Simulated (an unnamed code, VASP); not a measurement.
**MoSe2 (2H-MoSe2 monolayer) in two plane-wave programs**

Aim: how closely do two programs agree when they are given the same cell, functional and k mesh?

Method: plane waves, with VASP 6.6.1 beside it; band structure at PBE with D3(BJ), band structure at PBE with D3(BJ), spin-orbit coupling and single point at PBE with D3(BJ), in the unnamed code.

**1. Starting point**

The cell holds 3 atoms: 1 Mo and 2 Se. Its edges and angles: a = 3.279 Å, b = 3.279 Å, c = 22.000 Å, α = 90.0°, β = 90.0°, γ = 120.0°. Vacuum lies along c.

**2. VASP: band structure, PBE with D3(BJ)**

Levels along a path test the potential and the projectors away from the mesh points.

Lines of VASP's logs that name or quote its potential files are left out.

INCAR

```
SYSTEM = MoSe2
PREC = Normal
ENCUT = 350
EDIFF = 1E-06
NELM = 120
ISMEAR = 0
SIGMA = 0.03
LREAL = .FALSE.
ALGO = Fast
GGA = PE
IVDW = 12
NBANDS = 15
LASPH = .TRUE.
LORBIT = 11
LWAVE = .FALSE.
LCHARG = .TRUE.
IDIPOL = 3
LDIPOL = .TRUE.
DIPOL = 0.5 0.5 0.5
LVHAR = .TRUE.
LVACPOTAV = .TRUE.
NEDOS = 1500
LELF = .TRUE.
```

POSCAR

```
MoSe2
1.0
    3.2785532790      0.0000000000      0.0000000000
   -1.6392766395      2.8393104273      0.0000000000
    0.0000000000      0.0000000000     22.0000000000
Mo Se
1 2
Direct
    0.3333333333      0.6666666667      0.5000000000
    0.6666666667      0.3333333333      0.4238301820
    0.6666666667      0.3333333333      0.5761698180
```

KPOINTS

```
Automatic mesh
0
Gamma
12 12 1
0 0 0
```

KPOINTS_OPT

```
Line mode
14
Line-mode
Reciprocal
  0.00000000   0.00000000   0.00000000 GAMMA
  0.50000000   0.00000000   0.00000000 M

  0.50000000   0.00000000   0.00000000 M
  0.33333333   0.33333333   0.00000000 K

  0.33333333   0.33333333   0.00000000 K
  0.00000000   0.00000000   0.00000000 GAMMA
```

PAW data sets: Mo and Se (PBE family, release 64).

On the command line:

```bash
> mpirun -np 4 vasp_std
```

Numbers of over 12 decimals in the logs are rounded to 6 here.

What it wrote:

```text
[banner, memory and clock lines left out]
running    4 mpi-ranks, on    1 nodes
 distrk:  each k-point on    4 cores,    1 groups
 distr:  one band on    1 cores,    4 groups

 POSCAR found type information on POSCAR MoSe
 POSCAR found :  2 types and       3 ions
 LDA part: xc-table for (Slater+PW92), standard interpolation
|                                                                             |
|           W    W    AA    RRRRR   N    N  II  N    N   GGGG   !!!           |
|           W    W   A  A   R    R  NN   N  II  NN   N  G    G  !!!           |
|           W    W  A    A  R    R  N N  N  II  N N  N  G       !!!           |
|           W WW W  AAAAAA  RRRRR   N  N N  II  N  N N  G  GGG   !            |
|           WW  WW  A    A  R   R   N   NN  II  N   NN  G    G                |
|           W    W  A    A  R    R  N    N  II  N    N   GGGG   !!!           |
|                                                                             |
|     The number of bands has been changed from the values supplied in        |
|     The orbitals not found in the WAVECAR file will be initialized with     |
|     random numbers, which is usually adequate. For correlated               |
|     calculations, however, you should redo the groundstate calculation.     |
|     I found NBANDS = 15. Now, NBANDS = 16.                                  |
|                                                                             |

 POSCAR, INCAR and KPOINTS ok, starting setup
 FFT: planning ... GRIDC
 FFT: planning ... GRID_SOFT
 FFT: planning ... GRID
 WAVECAR not read
 entering main loop
       N       E                     dE             d eps       ncg     rms          rms(c)
DAV:   1     0.104191417962E+03    0.10419E+03   -0.49453E+03   608   0.605E+02
DAV:   2    -0.104213824058E+02   -0.11461E+03   -0.10631E+03   912   0.145E+02
DAV:   3    -0.208380669225E+02   -0.10417E+02   -0.10311E+02   816   0.529E+01
DAV:   4    -0.210147297149E+02   -0.17666E+00   -0.17657E+00   736   0.827E+00
DAV:   5    -0.210179002214E+02   -0.31705E-02   -0.31703E-02   880   0.989E-01    0.189E+01
RMM:   6    -0.203340431322E+02    0.68386E+00   -0.25965E+00   673   0.798E+00    0.569E+00
RMM:   7    -0.201561790504E+02    0.17786E+00   -0.87626E-01   679   0.491E+00    0.589E+00
RMM:   8    -0.199624152587E+02    0.19376E+00   -0.41109E-01   695   0.355E+00    0.563E-01
RMM:   9    -0.199603341232E+02    0.20811E-02   -0.38332E-02   740   0.134E+00    0.286E-01
RMM:  10    -0.199600079142E+02    0.32621E-03   -0.77472E-03   756   0.440E-01    0.119E-01
RMM:  11    -0.199598466852E+02    0.16123E-03   -0.13102E-03   728   0.215E-01    0.864E-02
RMM:  12    -0.199597571904E+02    0.89495E-04   -0.63056E-04   754   0.108E-01    0.227E-02
RMM:  13    -0.199602361804E+02   -0.47899E-03   -0.72037E-04   746   0.115E-01    0.831E-02
RMM:  14    -0.199602929000E+02   -0.56720E-04   -0.18011E-04   724   0.810E-02    0.105E-02
RMM:  15    -0.199605385769E+02   -0.24568E-03   -0.45916E-05   756   0.306E-02    0.100E-02
RMM:  16    -0.199605518005E+02   -0.13224E-04   -0.16129E-05   753   0.160E-02    0.659E-03
RMM:  17    -0.199605963709E+02   -0.44570E-04   -0.40462E-06   612   0.797E-03    0.523E-03
RMM:  18    -0.199606141698E+02   -0.17799E-04   -0.26465E-06   583   0.609E-03    0.121E-03
RMM:  19    -0.199606176285E+02   -0.34587E-05   -0.38924E-07   511   0.275E-03    0.102E-03
RMM:  20    -0.199606181246E+02   -0.49609E-06   -0.68828E-08   327   0.134E-03
|                                                                             |
|           W    W    AA    RRRRR   N    N  II  N    N   GGGG   !!!           |
|           W    W   A  A   R    R  NN   N  II  NN   N  G    G  !!!           |
|           W    W  A    A  R    R  N N  N  II  N N  N  G       !!!           |
|           W WW W  AAAAAA  RRRRR   N  N N  II  N  N N  G  GGG   !            |
|           WW  WW  A    A  R   R   N   NN  II  N   NN  G    G                |
|           W    W  A    A  R    R  N    N  II  N    N   GGGG   !!!           |
|                                                                             |
|     Did not find any points to average over, which means that no vacuum     |
|     field-free region was found. Please increase the size of  your cell     |
|     in the dimension of the dipole correction to obtain accurate            |
|     workfunction values.                                                    |
|                                                                             |

   1 F= -.21005675E+02 E0= -.21005675E+02  d E =-.326901E-11
 Start KPOINTS_OPT (optional k-point list driver)
k-point batch [1-19\42]
       N       E                     dE             ncg
DAV:   1    -0.256067551527E+03   -0.62440E+04      608
DAV:   2    -0.230655050125E+04   -0.20505E+04      952
DAV:   3    -0.248487520521E+04   -0.17832E+03      816
DAV:   4    -0.248757048946E+04   -0.26953E+01      680
DAV:   5    -0.248762321612E+04   -0.52727E-01      808
DAV:   6    -0.248762481855E+04   -0.16024E-02      744
DAV:   7    -0.248762487454E+04   -0.55985E-04      840
DAV:   8    -0.248762487657E+04   -0.20294E-05      632
DAV:   9    -0.248762487669E+04   -0.12394E-06      616
[...]
k-point batch [39-42\42]
       N       E                     dE             ncg
DAV:   1     0.694865578050E+04   -0.20697E+03      128
DAV:   2     0.658935394381E+04   -0.35930E+03      176
DAV:   3     0.655219081566E+04   -0.37163E+02      152
DAV:   4     0.655127908204E+04   -0.91173E+00      160
DAV:   5     0.655126177774E+04   -0.17304E-01      136
DAV:   6     0.655126113020E+04   -0.64754E-03      168
DAV:   7     0.655126109705E+04   -0.33143E-04      168
DAV:   8     0.655126109660E+04   -0.45802E-06      112
```

Parts of OUTCAR (step 2):

```text
ion  position               nearest neighbor table
   1  0.333  0.667  0.500-   2 2.53   3 2.53   2 2.53   3 2.53   2 2.53   3 2.53
   2  0.667  0.333  0.424-   1 2.53   1 2.53   1 2.53
   3  0.667  0.333  0.576-   1 2.53   1 2.53   1 2.53

  LATTYP: Found a hexagonal cell.
 ALAT       =     3.2785532790
 C/A-ratio  =     6.7102767983

 Subroutine GETGRP returns: Found 12 space group operations
 (whereof 12 operations were pure point group operations)

The static configuration has the point symmetry D_3h.

 Found     19 irreducible k-points:

   k-points           NKPTS =     19   k-points in BZ     NKDIM =     19   number of bands    NBANDS=     16

   dimension x,y,z NGX =    16 NGY =   16 NGZ =  108
   dimension x,y,z NGXF=    32 NGYF=   32 NGZF=  216

   ENCUT  =  350.0 eV  25.72 Ry    5.07 a.u.   5.00  5.00 33.56*2*pi/ulx,y,z

   NELECT =      18.0000    total number of electrons

 k-points in reciprocal lattice and weights: Automatic mesh
   0.00000000  0.00000000  0.00000000       0.007
   0.08333333  0.00000000  0.00000000       0.042
   0.16666667 -0.00000000  0.00000000       0.042
   0.25000000 -0.00000000  0.00000000       0.042
   0.33333333  0.00000000  0.00000000       0.042
   0.41666667 -0.00000000  0.00000000       0.042
   0.50000000 -0.00000000  0.00000000       0.021
   0.08333333  0.08333333  0.00000000       0.042
   0.16666667  0.08333333  0.00000000       0.083
[...]
0.33333333  0.25000000  0.00000000       0.083
   0.33333333  0.33333333  0.00000000       0.014

 dipolmoment           0.000000      0.000000      0.000000 electrons x Angstroem

 average (electrostatic) potential at core
       1 -45.7338       2 -60.4812       3 -60.4812

 E-fermi :  -2.2392

 k-point     1 :       0.0000    0.0000    0.0000
  band No.  band energies     occupation
    ...
      5      -4.4682      2.00000
      6      -4.3068      2.00000
      7      -3.4661      2.00000
      8      -3.4661      2.00000
      9      -2.7543      2.00000
     10       0.5922      0.00000
     11       0.5922      0.00000
     12       0.8039      0.00000
     13       0.8039      0.00000
     14       2.2736      0.00000
    ...

 k-point     2 :       0.0833    0.0000    0.0000
  band No.  band energies     occupation
    ...
      5      -4.5753      2.00000
      6      -4.3694      2.00000
      7      -3.6253      2.00000
      8      -3.3492      2.00000
      9      -2.7752      2.00000
     10       0.2985      0.00000
     11       0.3562      0.00000
     12       0.6551      0.00000
     13       0.7313      0.00000
     14       2.4831      0.00000
    ...

 k-point     3 :       0.1667   -0.0000    0.0000
  band No.  band energies     occupation
    ...
      5      -5.1078      2.00000
      6      -4.0924      2.00000
      7      -4.0044      2.00000
      8      -3.4018      2.00000
      9      -2.9115      2.00000
     10      -0.3040      0.00000
     11      -0.0019      0.00000
     12       0.3040      0.00000
     13       1.0401      0.00000
     14       2.8896      0.00000
    ...

 Edisp (eV)   -1.04506

  Total      -0.00423    -0.00423    -0.05413     0.00000     0.00000    -0.00000
  in kB      -0.03307    -0.03307    -0.42344     0.00000     0.00000    -0.00000
  external pressure =       -0.16 kB  Pullay stress =        0.00 kB

  energy-cutoff  :      350.00
  volume of cell :      204.79
      direct lattice vectors                 reciprocal lattice vectors
     3.278553279  0.000000000  0.000000000     0.305012582  0.176099096  0.000000000
    -1.639276640  2.839310427  0.000000000     0.000000000  0.352198192  0.000000000
     0.000000000  0.000000000 22.000000000     0.000000000  0.000000000  0.045454545

 POSITION                                       TOTAL-FORCE (eV/Angst)
 -----------------------------------------------------------------------------------
     -0.00000      1.89287     11.00000        -0.000000      0.000000      0.000000
      1.63928      0.94644      9.32426        -0.000000     -0.000000     -0.002845
      1.63928      0.94644     12.67574         0.000000     -0.000000      0.002845
 -----------------------------------------------------------------------------------
    total drift:                                0.000002     -0.000001      0.000000

  FREE ENERGIE OF THE ION-ELECTRON SYSTEM (eV)
  ---------------------------------------------------
  free  energy   TOTEN  =       -21.0056753897 eV

  energy  without entropy=      -21.0056753897  energy(sigma->0) =      -21.00567539

 vacuum level on the upper side and lower side of the slab         2.913         2.913

 total charge
# of ion       s       p       d       tot
------------------------------------------
    1        0.391   0.530   4.388   5.310
    2        1.479   2.326   0.062   3.867
    3        1.479   2.326   0.062   3.867
--------------------------------------------------
tot          3.349   5.183   4.512  13.044

[... 3 further parts left out ...]
```

This run has no spin polarisation, although Mo can carry a moment. The data set Mo keeps the semicore shell frozen, which is cheaper and a little less accurate.

**3. The unnamed code: band structure, PBE with D3(BJ)**

The unnamed code runs on its default PAW (the set named soft_2) files.

The same cell, functional, mesh and smearing now go to the unnamed code, which takes its cutoff from its data sets.

input.yaml

```yaml
crystal:
  lattice:
    - [3.278553279, 0.0, 0.0]
    - [-1.6392766395, 2.8393104273, 0.0]
    - [0.0, 0.0, 22.0]
  atoms:
    - { symbol: Mo, position: [0.3333333333, 0.6666666667, 0.5] }
    - { symbol: Se, position: [0.6666666667, 0.3333333333, 0.423830182] }
    - { symbol: Se, position: [0.6666666667, 0.3333333333, 0.576169818] }
hamiltonian:
  xc: pbe
  pseudopotentials: { kind: paw }
  dispersion: d3bj
kpoints:
  mp_grid: { grid: [12, 12, 1] }
  band_path:
    path:
      - [0.0, 0.0, 0.0]
      - [0.03846, 0.0, 0.0]
      - [0.07692, 0.0, 0.0]
      - [0.15385, 0.0, 0.0]
      - [0.19231, 0.0, 0.0]
      - [0.26923, 0.0, 0.0]
      - [0.30769, 0.0, 0.0]
      - [0.34615, 0.0, 0.0]
      - [0.42308, 0.0, 0.0]
      - [0.46154, 0.0, 0.0]
      - [0.5, 0.0, 0.0]
      - [0.48718, 0.02564, 0.0]
      - [0.47436, 0.05128, 0.0]
      - [0.44872, 0.10256, 0.0]
      - [0.4359, 0.12821, 0.0]
      - [0.41026, 0.17949, 0.0]
      - [0.39744, 0.20513, 0.0]
      - [0.37179, 0.25641, 0.0]
      - [0.35897, 0.28205, 0.0]
      - [0.34615, 0.30769, 0.0]
      - [0.33333, 0.33333, 0.0]
      - [0.30769, 0.30769, 0.0]
      - [0.25641, 0.25641, 0.0]
      - [0.23077, 0.23077, 0.0]
      - [0.20513, 0.20513, 0.0]
      - [0.15385, 0.15385, 0.0]
      - [0.12821, 0.12821, 0.0]
      - [0.07692, 0.07692, 0.0]
      - [0.05128, 0.05128, 0.0]
      - [0.0, 0.0, 0.0]
    npoints: 1
scf:
  occupations: { method: gaussian, width: 0.03 }
  n_extra_bands: 7
efield:
  axis: 3
  dipole_correction: true
  ramp_width: 0.04
output:
  forces: true
  eigenvalues: true
```

On the command line:

```bash
> dft run input.yaml --threads 4 --pin off --max-ram 9216MiB --backend cpu --events-out ev --progress --plain --runs-dir out
```

What it wrote:

```text
scf.n_extra_bands = 7 over 23 filled bands (N_el = 46.0): the run solves 30 bands
Engine: dft, aarch64-unknown-linux-gnu
Pseudopotentials: kind: paw
Pseudopotential: Mo, paw, valence charge 14, recommended cutoff 420 eV (normal), Mo.paw
Pseudopotential: Se, paw, valence charge 16, recommended cutoff 420 eV (normal), Se.paw
Functional definition: PBE
  parameter kappa = 0.804
  parameter beta = 0.066725
  exchange = pbe_x(kappa = kappa, mu = beta*pi^2/3)
  correlation = pbe_c(beta = beta)
Crystal: 3 atoms, lattice volume = 204.794 Å³
Basis set: ecut = 420 eV, 4069 PW (Γ), exchange–correlation on 48×48×300 points (8 copies of the dense FFT grid, shifted against one another)
Bands: 30, of which v1, the nominal top of the filled ones, is band 23 counted from 1 (22 counted from 0)
Symmetry: 6 space group operations
k-points: 19 of 144 (time reversal used)
Non-local potential: Mo, projectors of the file, l = 0: 3, l = 1: 2, l = 2: 2, l = 3: 1
Non-local potential: Se, projectors of the file, l = 0: 2, l = 1: 2, l = 2: 3, l = 3: 1
PAW form: soft (Blöchl's): semilocal exchange-correlation on the pseudo side does not see the compensation charge
PAW one-centre angular grid: Mo, 590 points (default); XC on 64 Gauss nodes
PAW one-centre angular grid: Se, 590 points (default); XC on 64 Gauss nodes
Initial density: superposition of atomic densities (neutral atoms: chi_scale 0, normalization atom), corrected by the library's trained network
Initial wavefunctions: pseudopotential atomic-orbital guess
Functional: x = pbe(κ = 0.804, μ = 0.219515), c = pbe(β = 0.066725)
SCF iter   1: F=—  HF=-15897.251385 eV  |F-HF|=—  |Δ(HF+E_count)|=         —  Δρ=2.72e-3  dr2=4.82e-3  ethr=1.77e-3  p=0.000 e·Å  D=3.70e-14 V/Å  ΔV_dip=-0.00 eV  dr2_dipole=6.90e-8  V_vac-E_F(+/−)=4.42/4.42 eV  ⟨swp⟩=9.9  Hψ=2896  notcnv=0  defer=2
efield: sawtooth ramp at fractional position 0.9800 (placed from the atoms, in the widest stretch of the axis that holds none; the zero of the levels goes with the place), width 0.0400; the density the first Hamiltonian is built on has a dipole p = 0.000 e·Å; the dipole correction subtracts the counter field D = 3.70e-14 V/Å, which shifts the + side's vacuum level by -0.00 eV against the − side's; the planar-averaged density in the ramp window peaks in size at 1.8e-5 e/Å³
preconditioner: auto → none  [insulator: Δε(μ)=1.577 eV  Ē_g=9.424 eV  σ=0.030 eV  W_gap=1.00  n_scr=14 (ndim 8)  ℏωp=11.0 eV  f_vac=0.689  D(μ)=0.00/eV (n_scr^D=0)  ε∞_Penn≈2.4]
SCF iter   2: F=—  HF=-15897.257023 eV  |F-HF|=—  |Δ(HF+E_count)|=   5.64e-3  Δρ=1.72e-3  dr2=9.66e-3  ethr=1.05e-5  p=0.000 e·Å  D=1.75e-4 V/Å  ΔV_dip=-0.00 eV  dr2_dipole=2.06e-6  V_vac-E_F(+/−)=4.55/4.55 eV  ⟨swp⟩=3.0  Hψ=1160  notcnv=0  defer=54
SCF iter   3: F=—  HF=-15897.258663 eV  |F-HF|=—  |Δ(HF+E_count)|=   1.64e-3  Δρ=1.67e-3  dr2=1.35e-2  ethr=1.05e-5  p=-0.000 e·Å  D=-3.81e-4 V/Å  ΔV_dip=0.01 eV  dr2_dipole=1.18e-5  V_vac-E_F(+/−)=4.41/4.40 eV  ⟨swp⟩=2.0  Hψ=729  notcnv=0  defer=54
SCF iter   4: F=—  HF=-15897.257590 eV  |F-HF|=—  |Δ(HF+E_count)|=   1.07e-3  Δρ=7.31e-4  dr2=3.07e-4  ethr=1.05e-5  p=0.000 e·Å  D=3.63e-4 V/Å  ΔV_dip=-0.01 eV  dr2_dipole=1.09e-5  V_vac-E_F(+/−)=4.47/4.48 eV  ⟨swp⟩=2.0  Hψ=714  notcnv=0  defer=54
SCF iter   5: F=—  HF=-15897.258243 eV  |F-HF|=—  |Δ(HF+E_count)|=   6.52e-4  Δρ=1.87e-4  dr2=6.04e-4  ethr=6.67e-7  p=-0.002 e·Å  D=-1.39e-3 V/Å  ΔV_dip=0.03 eV  dr2_dipole=1.57e-4  V_vac-E_F(+/−)=4.50/4.47 eV  ⟨swp⟩=2.2  Hψ=747  notcnv=0  defer=54
SCF iter   6: F=—  HF=-15897.258187 eV  |F-HF|=—  |Δ(HF+E_count)|=   5.54e-5  Δρ=7.61e-5  dr2=8.81e-6  ethr=6.67e-7  p=0.000 e·Å  D=5.24e-5 V/Å  ΔV_dip=-0.00 eV  dr2_dipole=2.36e-7  V_vac-E_F(+/−)=4.49/4.49 eV  ⟨swp⟩=2.0  Hψ=584  notcnv=0  defer=54
SCF iter   7: F=—  HF=-15897.258164 eV  |F-HF|=—  |Δ(HF+E_count)|=   2.29e-5  Δρ=3.88e-5  dr2=4.80e-6  ethr=1.92e-8  p=-0.000 e·Å  D=-4.41e-6 V/Å  ΔV_dip=0.00 eV  dr2_dipole=1.80e-11  V_vac-E_F(+/−)=4.49/4.49 eV  ⟨swp⟩=2.4  Hψ=986  notcnv=0  defer=54
SCF iter   8: F=—  HF=-15897.258164 eV  |F-HF|=—  |Δ(HF+E_count)|=   7.99e-7  Δρ=1.37e-5  dr2=5.88e-7  ethr=1.04e-8  p=0.000 e·Å  D=3.25e-6 V/Å  ΔV_dip=-0.00 eV  dr2_dipole=7.68e-10  V_vac-E_F(+/−)=4.49/4.49 eV  ⟨swp⟩=2.0  Hψ=621  notcnv=0  defer=54
SCF iter   9: F=-15897.258163 eV  HF=-15897.258163 eV  |F-HF|=3.03e-9  |Δ(HF+E_count)|=   3.57e-8  Δρ=2.93e-6  dr2=2.60e-8  ethr=2.17e-10  p=-0.000 e·Å  D=-1.97e-6 V/Å  ΔV_dip=0.00 eV  dr2_dipole=1.19e-14  V_vac-E_F(+/−)=4.49/4.49 eV  ⟨swp⟩=11.2  Hψ=2892  notcnv=0
SCF 1 converged in 9 iterations: F = -15897.258163 eV  dr2 = 2.60e-8
  greatest PAW one-centre occupation: 1.000 electrons in one spin orbital (limit 2), on the Se atom at site 1 (counted from 0), in its partial waves of l = 2
NSCF: frozen V_eff on 30 k-points
efield: sawtooth ramp at fractional position 0.9800 (kept from the solve that this one continues, or follows in the run), width 0.0400; the density the first Hamiltonian is built on has a dipole p = -0.000 e·Å; the dipole correction subtracts the counter field D = -1.97e-6 V/Å, which shifts the + side's vacuum level by +0.00 eV against the − side's; the planar-averaged density in the ramp window peaks in size at 1.5e-5 e/Å³
SCF converged after 9 iterations
Free energy (F): -15897.258163 eV
Harris-Foulkes:  -15897.258163 eV  (|F-HF|=3.03e-9)
Internal energy: -15897.258163 eV  (E = F + TS)
E sigma→0 (E₀):  -15897.258163 eV
Fermi energy:    0.634324 eV
Dipole field:    D = -0.000002 V/Å  (p = -0.000002 e·Å, saw-weighted, corrected)
Work function:   Φ+ = 4.4902 eV   Φ− = 4.4901 eV
Levels:          The Fermi level and band energies are counted from a zero that moves with the ramp; work functions are not
--- Per-component energies (eV) ---
  E_band       = -1374.813251
  E_kinetic    = 679.582310
  E_local      = -49773.481274  (includes V_loc(G=0)·N_el)
  E_nonlocal   = -1047.982850
  E_hartree    = 24450.069451
  E_xc         = -392.815391
  E_vxc        = -426.595941  (∫ρ·V_xc dr)
  E_paw        = -7024.137514  (= ΣΔE_a)
  E_vpaw       = 293.534459  (= ΣTr[D̂ρ^β])
  E_aug_tail   = -0.001146  (compensation charges beyond the density's cutoff)
  E_efield     = 0.000000  (sawtooth field / dipole correction)
  E_vefield    = 0.000000  (∫n·V_field dr)
  E_ewald      = 17212.553407
  E_disp       = -1.045156  (pairwise vdW)
  E_smearing   = -0.000000  (= −TS)
  E_closure    = 0.000000  (closes the sum)
  Σ components = -15897.258163   (vs F -15897.258163, Δ=0.00e0)
--- Forces (eV/Å), atoms counted from 1 ---
  atom   1  Mo    -0.00000000     0.00000000    -0.00000078
  atom   2  Se     0.00000000    -0.00000000    -0.01029377
  atom   3  Se     0.00000000    -0.00000000     0.01028830
  max |Σ_I F_I| component: 6.25e-6 eV/Å
--- Band table (eV; the first three rows and the last of 19) ---
  k-point 0: bands = [... 19 lower, -2.1059, -1.2462, -1.2462, -0.5230, 2.7834, 2.7834, 3.0100, 3.0100, ... 3 higher]
  k-point 1: bands = [... 19 lower, -2.1467, -1.4063, -1.1347, -0.5440, 2.5003, 2.5650, 2.8613, 2.9279, ... 3 higher]
  k-point 2: bands = [... 19 lower, -1.8721, -1.7865, -1.1946, -0.6816, 1.9112, 2.2192, 2.5124, 3.2494, ... 3 higher]
  k-point 18: bands = [... 19 lower, -3.5603, -3.1616, -2.3452, -0.1487, 1.4174, 2.3835, 2.9835, 4.3345, ... 3 higher]
```

The job ended after 8.6 s (4 threads of Arm Neoverse N1, shared host; peak memory 0.49 GiB; 32 s of CPU time).

Reading the cycles: dr2 is the Hartree energy of the density residual (eV), the measure of convergence; HF is the Harris–Foulkes estimate of the energy, which meets the free energy F at convergence.

(Part 1 of 2 ends here.)

[Lines on the potential files, build, host, timing and source positions are cut from VASP's logs without a mark.]

[Logs are printed without paths, hosts, clocks, repeated set-up lines and the standing remarks that a program may print on its own settings, such as how far it seeks lower states.]

[Hosts, paths, dates, database ids (printed as entryN), source tags and the programs' standing remarks are cut or masked in the printed files.]
